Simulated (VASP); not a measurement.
All values below come from r2SCAN meta-GGA with spin-orbit coupling, VASP's PBE PAW potentials (set 64) (plane waves; VASP 6.6.1).

VASP ran on this input.

File KPOINTS_OPT:
```
k-points along high-symmetry lines
8
Line-mode
Reciprocal
  0.000000   0.000000   0.000000 ! GAMMA
  0.500000  -0.000000   0.500000 ! X

  0.500000  -0.000000   0.500000 ! X
  0.625000   0.250000   0.625000 ! U

  0.375000   0.375000   0.750000 ! K
  0.000000   0.000000   0.000000 ! GAMMA

  0.000000   0.000000   0.000000 ! GAMMA
  0.500000   0.500000   0.500000 ! L

  0.500000   0.500000   0.500000 ! L
  0.500000   0.250000   0.750000 ! W

  0.500000   0.250000   0.750000 ! W
  0.500000  -0.000000   0.500000 ! X
```

**POSCAR**
```
MgSe
3.8642060
  0.0000000000   0.7071067741   0.7071067741
  0.7071067741   0.0000000000   0.7071067741
  0.7071067741   0.7071067741   0.0000000000
Mg Se
1 1
Direct
  0.0000000000   0.0000000000   1.0000000000
  0.5000000000   0.5000000000   0.5000000000
```

### INCAR
```
ALGO=Normal
EDIFF=1E-6
ENCUT=400
GGA_COMPAT=F
ISMEAR=0
LASPH=T
LCHARG=F
LMAXMIX=4
LMIXTAU=T
LREAL=F
LSORBIT=T
LWAVE=F
MAGMOM=0 0 0 0 0 0
METAGGA=R2SCAN
NELM=100
PREC=Accurate
SIGMA=0.05
SYSTEM=MgSe
```

### KPOINTS
```
Automatic mesh
0
Gamma
8 8 8
0 0 0
```

POTCAR, in this order: Mg Se (PBE.64 set). Program: vasp_ncl.

Output

File OSZICAR:
```
       N       E                     dE             d eps       ncg     rms          rms(c)
DAV:   1     0.100920409728E+02    0.10092E+02   -0.27509E+03   960   0.680E+02
DAV:   2    -0.208007641559E+02   -0.30893E+02   -0.28250E+02  1352   0.127E+02
DAV:   3    -0.227295608397E+02   -0.19288E+01   -0.19217E+01  1232   0.334E+01
DAV:   4    -0.227429336586E+02   -0.13373E-01   -0.13372E-01  1088   0.335E+00
DAV:   5    -0.227430432240E+02   -0.10957E-03   -0.10956E-03  1184   0.311E-01    0.342E+00
DAV:   6    -0.213598709810E+02    0.13832E+01   -0.84442E-01  1048   0.680E+00    0.251E+00
DAV:   7    -0.211752275647E+02    0.18464E+00   -0.13562E-01   952   0.361E+00    0.803E-01
DAV:   8    -0.213545547434E+02   -0.17933E+00   -0.18775E-01   992   0.401E+00    0.744E-01
DAV:   9    -0.213808913995E+02   -0.26337E-01   -0.12153E-02  1048   0.132E+00    0.151E-01
DAV:  10    -0.213931090488E+02   -0.12218E-01   -0.18190E-03  1056   0.505E-01    0.101E-01
DAV:  11    -0.213939979057E+02   -0.88886E-03   -0.17499E-03   984   0.574E-01    0.534E-02
DAV:  12    -0.213941230128E+02   -0.12511E-03   -0.56700E-04  1000   0.303E-01    0.141E-02
DAV:  13    -0.213944176100E+02   -0.29460E-03   -0.18416E-04  1008   0.195E-01    0.755E-03
DAV:  14    -0.213944125343E+02    0.50757E-05   -0.56342E-06  1088   0.302E-02    0.580E-03
DAV:  15    -0.213944127395E+02   -0.20526E-06   -0.76879E-08   672   0.261E-03
   1 F= -.21394413E+02 E0= -.21394413E+02  d E =-.876520E-17  mag=    -0.0000    -0.0000     0.0000
       N       E                     dE             ncg
       N       E                     dE             ncg
```

File OUTCAR:
```
------------------------ aborting loop because EDIFF is reached ----------------------------------------
  FORCE on cell =-STRESS in cart. coord.  units (eV):
  Direction    XX          YY          ZZ          XY          YZ          ZX
  --------------------------------------------------------------------------------------
  Total       -0.0002349     -0.0002349     -0.0002349     -0.0000000      0.0000000     -0.0000000
  in kB       -0.0092234     -0.0092234     -0.0092234     -0.0000000      0.0000000     -0.0000000
  external PRESSURE =      -0.0092234 kB  Pullay stress =       0.0000000 kB
  volume of cell :       40.80
      direct lattice vectors                 reciprocal lattice vectors
     0.000000000  2.732406239  2.732406239    -0.182988896  0.182988896  0.182988896
     2.732406239  0.000000000  2.732406239     0.182988896 -0.182988896  0.182988896
     2.732406239  2.732406239  0.000000000     0.182988896  0.182988896 -0.182988896
 POSITION                                       TOTAL-FORCE (eV/Angst)
 -----------------------------------------------------------------------------------
      0.00000      0.00000      0.00000         0.000000     -0.000000     -0.000000
      2.73241      2.73241      2.73241        -0.000000      0.000000      0.000000
 -----------------------------------------------------------------------------------
    total drift:                                0.000000      0.000000      0.000000
  FREE ENERGIE OF THE ION-ELECTRON SYSTEM (eV)
  ---------------------------------------------------
  free  energy   TOTEN  =       -21.3944127395 eV

  energy  without entropy=      -21.3944127395  energy(sigma->0) =      -21.39441274

 Ion:    1  E_soc:     -0.0000559

 Ion:    2  E_soc:     -0.0327475
```
(Selected blocks of OUTCAR.)

The compound is MgSe in the rock salt structure. It was relaxed first.
